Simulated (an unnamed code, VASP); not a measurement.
**OsRh: VASP beside the unnamed code**

```
CELL_PARAMETERS angstrom
3.15230 0.00000 0.00000
0.00000 3.15230 0.00000
0.00000 0.00000 3.15230
ATOMIC_POSITIONS crystal
Rh 0.50000 0.50000 0.50000
Os 0.00000 0.00000 0.00000
```

The cell was built by a generator and needn't be a form met in nature.

Alike in both runs: task single point; functional r2SCAN; k mesh 6 × 6 × 6; no spin polarisation.

|  | VASP | unnamed code |
| --- | --- | --- |
| version | VASP 6.6.1 | unnamed code |
| potentials or method | VASP PAW PBE potentials, release 64 (Rh_pv, Os) | PAW plane waves |
| plane-wave cutoff (eV) | 520 | 500 |
| occupations | fermi-dirac, width 0.1 eV | fermi-dirac |
| valence electrons in the cell | 23 | 33 |

|  | VASP | unnamed code | unnamed code less VASP |
| --- | --- | --- | --- |
| gap on the k mesh at the Fermi level (eV) | none | none | - |
| pressure (GPa) | -23.5 | -24.1 | -0.59 |

A gap of «none» marks a metal or a gap that the smearing closes. The two sets of potentials don't hold the same shells in valence.

Caveats: so large a pressure means that the cell lies far from this level's equilibrium, or that cutoff or potentials fall short (VASP); the potentials were made for another functional, which shifts forces and pressure (VASP). The runs have no spin-orbit coupling, so splittings on Os are missing.
